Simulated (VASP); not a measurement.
A cell of ZnTe (zinc blende) near equilibrium:

```xyz
2
Lattice="0.0000 3.0877 3.0877 3.0877 0.0000 3.0877 3.0877 3.0877 0.0000" Properties=species:S:1:pos:R:3 pbc="T T T"
Zn     0.0000     0.0000     0.0000
Te     1.5439     1.5439     1.5439
```

All values below come from PBE GGA, VASP's PBE PAW potentials (set 64) (plane waves; VASP).

Unless said otherwise, spin-orbit coupling is left out, though it shifts the bands of the heavy elements here.

| run | ΔE (meV/atom) | σxx | σyy | σzz | largest shear component, with its sign (GPa) | largest force (eV/Å) | gap (eV) |
|---|---|---|---|---|---|---|---|
| as it is | 0.0 | 0.14 | 0.14 | 0.14 | 0.00 | 0.000 | 1.08 |
| after one change | 0.4 | 0.15 | 0.15 | 0.14 | 0.41 | 0.044 | 1.07 |
Stress is in GPa, positive when the cell is compressed; gaps are those on the k-mesh, and 0.00 means metallic.

Q: Name the change that produced these shifts.
A) isotropic strain of -1.0 %
B) shear strain γ_xy = -1.0 %
C) uniaxial strain of -4.0 % along z
D) uniaxial strain of +3.0 % along x

A: B, shear strain γ_xy = -1.0 %

The compound is ZnTe in the zinc blende structure.
